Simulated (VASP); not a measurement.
# A VASP study of GeMo (PBEsol + D3): structure first, properties next, part 2 of 4

Wanted: the relaxed cell of GeMo and its properties. The cell is invented: it takes the structure of COD entry 9007456, WC (space group 187 there), with all of its atoms replaced by other elements, volume scaled by an estimate. It may not be a known or stable phase.

VASP 6.6.1, plane waves and PAW; the level of theory is named at each step.

So far. Step 2 (Rough relaxation of the start cell): It ends with forces that vanish by symmetry and a pressure of -0.26 GPa. The relaxed cell has a = 3.151, c = 3.532 Å (conventional setting).

### Step 3. Full relaxation (PBEsol + D3)

Level of this step: PBEsol with D3; plane waves and PAW (Mo_sv, Ge_d); invented cell (VASP).

Properties are meant for the cell that this level of theory prefers, so cell and atoms are relaxed first (ISIF = 3) until forces and stress are small; EDIFFG sets the threshold.

INCAR

```
SYSTEM = GeMo
PREC = Accurate
ENCUT = 410
EDIFF = 1E-06
NELM = 100
ISMEAR = 0
SIGMA = 0.05
LREAL = .FALSE.
ALGO = Normal
GGA = PS
IVDW = 11
NBANDS = 20
LORBIT = 11
LWAVE = .FALSE.
LCHARG = .FALSE.
IBRION = 2
NSW = 60
ISIF = 3
EDIFFG = -0.01
```

POSCAR

```
GeMo
1.0
    3.1509395470      0.0000000043      0.0000000000
   -1.5754692622      2.7287934284      0.0000000000
    0.0000000000      0.0000000000      3.5317577773
Mo Ge
1 1
Direct
    0.0000000000      0.0000000000      0.0000000000
    0.6666666700      0.3333333300      0.5000000000
```

KPOINTS

```
Automatic mesh
0
Gamma
10 10 8
0 0 0
```

Potentials, in the order of the species: Mo_sv and Ge_d (PBE family, release 64).

Run with:

```console
$ mpirun -np 1 vasp_std
```

Log:

```text
[banner, memory and clock lines left out]
running    1 mpi-ranks, on    1 nodes
 distrk:  each k-point on    1 cores,    1 groups
 distr:  one band on    1 cores,    1 groups

 POSCAR found type information on POSCAR MoGe
 POSCAR found :  2 types and       2 ions
 [... a notice as in an earlier step ...]

 LDA part: xc-table for (Slater+PW92), standard interpolation
 POSCAR, INCAR and KPOINTS ok, starting setup
 FFT: planning ... GRIDC
 FFT: planning ... GRID_SOFT
 FFT: planning ... GRID
 WAVECAR not read
 entering main loop
       N       E                     dE             d eps       ncg     rms          rms(c)
DAV:   1     0.198208076755E+03    0.19821E+03   -0.12783E+04  3356   0.299E+03
DAV:   2    -0.115915081788E+01   -0.19937E+03   -0.19240E+03  2916   0.574E+02
DAV:   3    -0.175925099989E+02   -0.16433E+02   -0.16147E+02  3140   0.112E+02
DAV:   4    -0.179374633179E+02   -0.34495E+00   -0.34440E+00  3092   0.171E+01
DAV:   5    -0.179416479977E+02   -0.41847E-02   -0.41845E-02  3092   0.214E+00    0.180E+01
DAV:   6    -0.170148745816E+02    0.92677E+00   -0.36632E+00  3084   0.137E+01    0.312E+00
DAV:   7    -0.169522671451E+02    0.62607E-01   -0.16588E-01  3540   0.562E+00    0.239E+00
DAV:   8    -0.169314205658E+02    0.20847E-01   -0.36844E-02  3768   0.227E+00    0.235E-01
DAV:   9    -0.169307038263E+02    0.71674E-03   -0.26189E-03  3244   0.870E-01    0.100E-01
DAV:  10    -0.169306747067E+02    0.29120E-04   -0.18138E-04  3624   0.171E-01    0.371E-02
DAV:  11    -0.169306734105E+02    0.12963E-05   -0.23023E-05  3544   0.713E-02    0.483E-03
DAV:  12    -0.169306735862E+02   -0.17576E-06   -0.12913E-06  1904   0.122E-02
   1 F= -.17590226E+02 E0= -.17589787E+02  d E =-.175902E+02
 curvature:   0.00 expect dE= 0.000E+00 dE for cont linesearch  0.000E+00
 trial: gam= 0.00000 g(F)=  0.541E-44 g(S)=  0.164E-02 ort = 0.000E+00 (trialstep = 0.100E+01)
 search vector abs. value=  0.164E-02
 bond charge predicted
       N       E                     dE             d eps       ncg     rms          rms(c)
DAV:   1    -0.169670719262E+02   -0.36399E-01   -0.58472E-01  3596   0.107E+01    0.158E+00
DAV:   2    -0.169418299274E+02    0.25242E-01   -0.75344E-02  3048   0.283E+00    0.409E-01
DAV:   3    -0.169384208556E+02    0.34091E-02   -0.43314E-03  3716   0.101E+00    0.220E-01
DAV:   4    -0.169372314427E+02    0.11894E-02   -0.16603E-03  3600   0.547E-01    0.104E-01
DAV:   5    -0.169371526962E+02    0.78747E-04   -0.17309E-04  3196   0.210E-01    0.163E-02
DAV:   6    -0.169371498604E+02    0.28358E-05   -0.16979E-05  3544   0.663E-02    0.775E-03
DAV:   7    -0.169371494264E+02    0.43399E-06   -0.13786E-06  1752   0.101E-02
   2 F= -.17589729E+02 E0= -.17589238E+02  d E =0.497252E-03
[... from here on, the cycles between the ionic steps are left out ...]
   3 F= -.17590502E+02 E0= -.17590041E+02  d E =-.276134E-03
   4 F= -.17590744E+02 E0= -.17590255E+02  d E =-.241671E-03
   5 F= -.17590790E+02 E0= -.17590301E+02  d E =-.287884E-03
   6 F= -.17590706E+02 E0= -.17590221E+02  d E =-.204178E-03
   7 F= -.17590793E+02 E0= -.17590306E+02  d E =-.290734E-03
   8 F= -.17590775E+02 E0= -.17590288E+02  d E =0.176762E-04
   9 F= -.17590793E+02 E0= -.17590306E+02  d E =-.418209E-06
 curvature:  -0.35 expect dE=-0.310E-04 dE for cont linesearch -0.263E-04
 ZBRENT: interpolating
 opt :   0.2557  next Energy=   -17.590797 (dE=-0.443E-05)
 bond charge predicted
       N       E                     dE             d eps       ncg     rms          rms(c)
DAV:   1    -0.169327669476E+02   -0.59254E-03   -0.23462E-03  3596   0.691E-01    0.106E-01
DAV:   2    -0.169326595655E+02    0.10738E-03   -0.32049E-04  3028   0.186E-01    0.257E-02
DAV:   3    -0.169326458195E+02    0.13746E-04   -0.17654E-05  3688   0.663E-02    0.140E-02
DAV:   4    -0.169326407256E+02    0.50939E-05   -0.65813E-06  3532   0.349E-02    0.707E-03
DAV:   5    -0.169326398882E+02    0.83733E-06   -0.65607E-07  1416   0.133E-02
  10 F= -.17590798E+02 E0= -.17590311E+02  d E =-.538437E-05
 curvature:  -0.06 expect dE=-0.540E-06 dE for cont linesearch -0.324E-06
 trial: gam= 0.00000 g(F)=  0.433E-44 g(S)=  0.907E-05 ort =-0.143E-04 (trialstep = 0.854E+00)
 search vector abs. value=  0.907E-05
 reached required accuracy - stopping structural energy minimisation
```

It took 72 s on 1 MPI rank of Intel Xeon 6975P-C (Granite Rapids), shared host; peak memory 0.17 GiB.

From OUTCAR (step 3):

```text
  LATTYP: Found a hexagonal cell.
 ALAT       =     3.1509395470
 C/A-ratio  =     1.1208586279

The static configuration has the point symmetry D_3h.

 Found     70 irreducible k-points:

   k-points           NKPTS =     70   k-points in BZ     NKDIM =     70   number of bands    NBANDS=     20

   dimension x,y,z NGX =    24 NGY =   24 NGZ =   24
   dimension x,y,z NGXF=    48 NGYF=   48 NGZF=   48

   ENCUT  =  410.0 eV  30.13 Ry    5.49 a.u.   5.20  5.20  5.83*2*pi/ulx,y,z

   NELECT =      28.0000    total number of electrons

 Edisp (eV)   -0.65862

 E-fermi :  10.4118

 k-point     1 :       0.0000    0.0000    0.0000
  band No.  band energies     occupation
    ...
      9     -13.5669      2.00000
     10      -1.6113      2.00000
     11       7.1037      2.00000
     12       8.9858      2.00000
     13       8.9858      2.00000
     14      10.7072      0.00000
     15      11.3099      0.00000
     16      11.3099      0.00000
     17      17.9953      0.00000
     18      17.9953      0.00000
    ...

 k-point     2 :       0.1000    0.0000    0.0000
  band No.  band energies     occupation
    ...
     10      -1.3957      2.00000
     11       7.2420      2.00000
     12       8.6790      2.00000
     13       9.1903      2.00000
     14       9.6415      2.00000
     15      11.2514      0.00000
     16      12.5707      0.00000
     17      16.5225      0.00000
     18      17.3614      0.00000
     19      19.4476      0.00000
    ...

 Edisp (eV)   -0.65816

  Total       0.01267     0.01267     0.00743     0.00000    -0.00000     0.00000
  in kB       0.66754     0.66754     0.39141     0.00000    -0.00000     0.00000
  external pressure =        0.58 kB  Pullay stress =        0.00 kB

  energy-cutoff  :      410.00
  volume of cell :       30.41
      direct lattice vectors                 reciprocal lattice vectors
     3.143397721  0.000000003 -0.000000000     0.318127100  0.183670725  0.000000000
    -1.571698351  2.722262018 -0.000000000    -0.000000000  0.367341569  0.000000000
    -0.000000000 -0.000000000  3.553380442     0.000000000  0.000000000  0.281422160

 POSITION                                       TOTAL-FORCE (eV/Angst)
 -----------------------------------------------------------------------------------
      0.00000      0.00000      0.00000         0.000000     -0.000000     -0.000000
      1.57170      0.90742      1.77669        -0.000000      0.000000      0.000000
 -----------------------------------------------------------------------------------
    total drift:                               -0.000014      0.000000     -0.000000

  FREE ENERGIE OF THE ION-ELECTRON SYSTEM (eV)
  ---------------------------------------------------
  free  energy   TOTEN  =       -17.5907984206 eV

  energy  without entropy=      -17.5898237772  energy(sigma->0) =      -17.59031110

 total charge
# of ion       s       p       d       tot
------------------------------------------
    1        2.279   6.178   4.074  12.531
    2        1.137   1.374  10.102  12.613
--------------------------------------------------
tot          3.416   7.552  14.176  25.144

[... 2 parts as in an earlier step ...]

[... 7 further parts left out ...]
```

CONTCAR:

```
GeMo
   1.00000000000000
     3.1433977205289803    0.0000000028637850   -0.0000000000000000
    -1.5716983514231810    2.7222620176935450   -0.0000000000000000
    -0.0000000000000000   -0.0000000000000000    3.5533804424061226
  Mo              Ge
     1     1
Direct
     0.0000000000000000    0.0000000000000000    0.0000000000000000
     0.6666666699999979    0.3333333300000021    0.5000000000000000
```

Step by step:

```
step  energy less that of the first step (eV)  largest force (eV/Å)  pressure (GPa)  volume (Å³)
   1                                   0.0000                0.0000            0.64        30.37
   2                                   0.0005                0.0000           -1.50        30.63
   3                                  -0.0003                0.0000           -0.28        30.47
   4                                  -0.0005                0.0000           -0.14        30.44
   5                                  -0.0006                0.0000           -0.20        30.42
   6                                  -0.0005                0.0000           -0.03        30.40
   7                                  -0.0006                0.0000           -0.11        30.42
   8                                  -0.0005                0.0000            0.05        30.37
   9                                  -0.0006                0.0000            0.18        30.39
  10                                  -0.0006                0.0000            0.06        30.41
```

```
conventional cell, symmetrised  before  after  change
                         a (Å)   3.151  3.143  -0.2 %
                         b (Å)   3.151  3.143  -0.2 %
                         c (Å)   3.532  3.553  +0.6 %
              volume (Å³/atom)   15.18  15.20  +0.1 %
```

Final coordinates:

```
Mo Ge
1.0
     3.14340    0.00000    0.00000
    -1.57170    2.72226    0.00000
     0.00000    0.00000    3.55338
Mo Ge
1 1
Direct
  0.00000 0.00000 0.00000
  0.66667 0.33333 0.50000
```

This step gave:

| Item | Value |
| --- | --- |
| irreducible k-points | 70 |
| free energy (TOTEN) | -17.59 eV |
| energy at zero smearing | -17.59 eV |
| Fermi energy | 10.41 eV |
| pressure | 0.05755 GPa |
| SCF cycles over all ionic steps | 63 |

It ends with forces that vanish by symmetry and a pressure of 0.06 GPa.

### Step 4. Density, ELF and potential (PBEsol + D3)

A single point on the relaxed cell gives a clean self-consistent state, with density, ELF and potential written out.

Changes to INCAR since step 3:

```diff
@@ -14,6 +14,5 @@
 LWAVE = .FALSE.
-LCHARG = .FALSE.
-IBRION = 2
-NSW = 60
-ISIF = 3
-EDIFFG = -0.01
+LCHARG = .TRUE.
+ISIF = 2
+LELF = .TRUE.
+LVHAR = .TRUE.
```

POSCAR

```
GeMo
1.0
    3.1433977205      0.0000000029      0.0000000000
   -1.5716983514      2.7222620177      0.0000000000
    0.0000000000      0.0000000000      3.5533804424
Mo Ge
1 1
Direct
    0.0000000000      0.0000000000      0.0000000000
    0.6666666700      0.3333333300      0.5000000000
```

KPOINTS is that of step 3.

Run with:

```console
$ mpirun -np 1 vasp_std
```

Log:

```text
[... set-up lines as in an earlier step ...]
 entering main loop
       N       E                     dE             d eps       ncg     rms          rms(c)
DAV:   1     0.196110730230E+03    0.19611E+03   -0.12800E+04  3380   0.300E+03
DAV:   2    -0.182213941287E+01   -0.19793E+03   -0.19154E+03  2900   0.565E+02
DAV:   3    -0.176234840554E+02   -0.15801E+02   -0.15500E+02  3148   0.111E+02
DAV:   4    -0.179360732344E+02   -0.31259E+00   -0.31153E+00  3064   0.164E+01
DAV:   5    -0.179398539895E+02   -0.37808E-02   -0.37805E-02  3120   0.205E+00    0.179E+01
DAV:   6    -0.170182507955E+02    0.92160E+00   -0.36424E+00  3072   0.136E+01    0.312E+00
DAV:   7    -0.169546450556E+02    0.63606E-01   -0.16793E-01  3560   0.561E+00    0.238E+00
DAV:   8    -0.169335674505E+02    0.21078E-01   -0.37336E-02  3804   0.225E+00    0.242E-01
DAV:   9    -0.169328234576E+02    0.74399E-03   -0.25427E-03  3248   0.847E-01    0.996E-02
DAV:  10    -0.169327967687E+02    0.26689E-04   -0.17377E-04  3688   0.169E-01    0.367E-02
DAV:  11    -0.169327954394E+02    0.13294E-05   -0.24606E-05  3612   0.746E-02    0.517E-03
DAV:  12    -0.169327955624E+02   -0.12306E-06   -0.13548E-06  1872   0.106E-02
   1 F= -.17590954E+02 E0= -.17590467E+02  d E =-.974332E-03
```

Run time: 13 s. Hardware: 1 MPI rank; peak memory 0.16 GiB.

OUTCAR, selected parts (step 4):

```text
  LATTYP: Found a hexagonal cell.
 ALAT       =     3.1433977205
 C/A-ratio  =     1.1304266142

The static configuration has the point symmetry D_3h.

 Found     70 irreducible k-points:

   ENCUT  =  410.0 eV  30.13 Ry    5.49 a.u.   5.19  5.19  5.87*2*pi/ulx,y,z

   NELECT =      28.0000    total number of electrons

 E-fermi :  10.4119

 k-point     1 :       0.0000    0.0000    0.0000
  band No.  band energies     occupation
    ...
      9     -13.5672      2.00000
     10      -1.6113      2.00000
     11       7.1038      2.00000
     12       8.9858      2.00000
     13       8.9858      2.00000
     14      10.7072      0.00000
     15      11.3100      0.00000
     16      11.3100      0.00000
     17      17.9952      0.00000
     18      17.9952      0.00000
    ...

 k-point     2 :       0.1000    0.0000    0.0000
  band No.  band energies     occupation
    ...
     10      -1.3957      2.00000
     11       7.2421      2.00000
     12       8.6790      2.00000
     13       9.1903      2.00000
     14       9.6415      2.00000
     15      11.2515      0.00000
     16      12.5708      0.00000
     17      16.5224      0.00000
     18      17.3613      0.00000
     19      19.4476      0.00000
    ...

 Edisp (eV)   -0.65816

  Total       0.01167     0.01167     0.01271     0.00000    -0.00000    -0.00000
  in kB       0.61515     0.61515     0.66955     0.00000    -0.00000    -0.00000
  external pressure =        0.63 kB  Pullay stress =        0.00 kB

  energy-cutoff  :      410.00
  volume of cell :       30.41
      direct lattice vectors                 reciprocal lattice vectors
     3.143397720  0.000000003  0.000000000     0.318127100  0.183670725  0.000000000
    -1.571698351  2.722262018  0.000000000    -0.000000000  0.367341569  0.000000000
     0.000000000  0.000000000  3.553380442     0.000000000  0.000000000  0.281422160

 POSITION                                       TOTAL-FORCE (eV/Angst)
 -----------------------------------------------------------------------------------
      0.00000      0.00000      0.00000        -0.000000     -0.000000      0.000000
      1.57170      0.90742      1.77669         0.000000      0.000000      0.000000
 -----------------------------------------------------------------------------------
    total drift:                               -0.000014      0.000000     -0.000000

  FREE ENERGIE OF THE ION-ELECTRON SYSTEM (eV)
  ---------------------------------------------------
  free  energy   TOTEN  =       -17.5909540948 eV

  energy  without entropy=      -17.5899797625  energy(sigma->0) =      -17.59046693

[... 5 parts as in an earlier step ...]

[... 6 further parts left out ...]
```

Numbers from this step:

- SCF cycles: 12
- pressure: 0.06333 GPa

Valence electrons inside each PAW sphere by angular momentum. Sphere charges, by row:

```
atom  s (e)  p (e)  d (e)  tot (e)
 Mo1  2.279  6.178  4.074    12.53
 Ge2  1.137  1.374   10.1    12.61
```

Electrostatic potential energy in the ac plane at fractional y = 0.000, with atoms of Mo within 0.2 Å of it. With pseudopotentials it is smooth inside the atoms' cores, unlike the true potential.

Ten even steps from '_' (-64 eV) to '@' (1 eV):
```
______::==##@@@@@@@@@@##==::____
____..--++%%@@@@@@@@@@%%++--..__
..::--==##%%@@@@@@@@@@%%##==--::
====++##%%@@@@@@@@@@@@@@%%##++==
####%%%%@@@@@@@@@@@@@@@@@@%%%%##
@@@@@@@@@@@@@@@@@@@@@@@@@@@@@@@@
@@@@@@@@@@@@@@%%%%%%@@@@@@@@@@@@
@@@@@@@@@@@@%%######%%@@@@@@@@@@
@@@@@@@@@@@@%%######%%@@@@@@@@@@
@@@@@@@@@@@@%%######%%@@@@@@@@@@
@@@@@@@@@@@@@@%%%%%%@@@@@@@@@@@@
@@@@@@@@@@@@@@@@@@@@@@@@@@@@@@@@
####%%%%@@@@@@@@@@@@@@@@@@%%%%##
====++##%%@@@@@@@@@@@@@@%%##++==
..::--==##%%@@@@@@@@@@%%##==--::
____..--++%%@@@@@@@@@@%%++--..__
______::==##@@@@@@@@@@##==::____
______..==##@@@@@@@@@@##==..____
```
Columns run along a (3.1 Å; values clipped at the 3rd and 97th percentile), rows up along c (3.6 Å). Atoms in or near the plane, at fractional coordinates: Mo at (0.00, 0.00).

Valence density in the ac plane at fractional y = 0.000, with atoms of Mo within 0.2 Å of it. It is the smooth field of the valence electrons, not physical close to the nuclei.

Ten even steps from '_' (0.2 e/Å³) to '@' (7.5 e/Å³):
```
@@@@##==..______________..==##@@
%%##++--..______________..--++##
====--..__________________..--==
......______________________....
________________________________
________________________________
________________________________
________________________________
________________________________
________________________________
________________________________
________________________________
________________________________
......______________________....
====--..__________________..--==
%%##++--..______________..--++##
@@@@##==..______________..==##@@
@@@@%%==::______________::==%%@@
```
Columns run along a (3.1 Å), rows up along c (3.6 Å). Atoms in or near the plane, at fractional coordinates: Mo at (0.00, 0.00).

ELF in the ac plane at fractional y = 0.000, with atoms of Mo within 0.2 Å of it. It is the smooth field of the valence electrons, not physical close to the nuclei.

Values, 15 rows by 16 columns, each cell a mean:
```
0.45 0.57 0.71 0.71 0.51 0.26 0.21 0.30 0.36 0.30 0.21 0.26 0.51 0.71 0.71 0.57
0.68 0.70 0.71 0.63 0.41 0.24 0.25 0.35 0.40 0.35 0.25 0.24 0.41 0.63 0.71 0.70
0.60 0.59 0.54 0.42 0.29 0.26 0.33 0.43 0.46 0.43 0.33 0.26 0.29 0.42 0.54 0.59
0.31 0.30 0.27 0.25 0.27 0.34 0.42 0.47 0.49 0.47 0.42 0.34 0.27 0.25 0.27 0.30
0.16 0.17 0.20 0.27 0.36 0.43 0.45 0.45 0.45 0.45 0.45 0.43 0.36 0.27 0.20 0.17
0.25 0.27 0.33 0.40 0.45 0.44 0.42 0.41 0.41 0.41 0.42 0.44 0.45 0.40 0.33 0.27
0.38 0.39 0.43 0.48 0.47 0.43 0.41 0.40 0.40 0.40 0.41 0.43 0.47 0.48 0.43 0.39
0.39 0.40 0.44 0.48 0.47 0.43 0.41 0.40 0.40 0.40 0.41 0.43 0.47 0.48 0.44 0.40
0.28 0.29 0.34 0.42 0.46 0.44 0.42 0.41 0.41 0.41 0.42 0.44 0.45 0.42 0.34 0.29
0.16 0.17 0.22 0.30 0.39 0.44 0.44 0.44 0.43 0.44 0.44 0.44 0.39 0.30 0.22 0.17
0.26 0.25 0.24 0.23 0.27 0.36 0.43 0.47 0.49 0.47 0.43 0.36 0.27 0.23 0.24 0.25
0.57 0.55 0.50 0.38 0.28 0.27 0.35 0.44 0.47 0.44 0.35 0.27 0.28 0.38 0.50 0.55
0.68 0.70 0.70 0.60 0.39 0.24 0.26 0.36 0.41 0.36 0.26 0.24 0.39 0.60 0.70 0.70
0.49 0.59 0.72 0.71 0.50 0.25 0.21 0.30 0.37 0.30 0.21 0.25 0.50 0.71 0.72 0.59
0.26 0.43 0.67 0.72 0.55 0.27 0.19 0.28 0.35 0.28 0.19 0.27 0.55 0.72 0.67 0.43
```
Columns run along a (3.1 Å), rows up along c (3.6 Å). Atoms in or near the plane, at fractional coordinates: Mo at (0.00, 0.00).

In this run the pressure is 0.06 GPa, small enough to go on.

(Part 2 of 4 ends here.)

[Lines on the potential files, build, host, timing and source positions are cut from VASP's logs without a mark.]

[Logs are printed without paths, hosts, clocks, repeated set-up lines and the standing remarks that a program may print on its own settings, such as how far it seeks lower states.]

[Hosts, paths, dates, database ids (printed as entryN), source tags and the programs' standing remarks are cut or masked in the printed files.]

[A measured line is paired with the nearest computed mode of its activity, which favours agreement.]

[In band tables of VASP the shares of atoms and orbitals are scaled to a sum of 1 inside the atoms' spheres.]
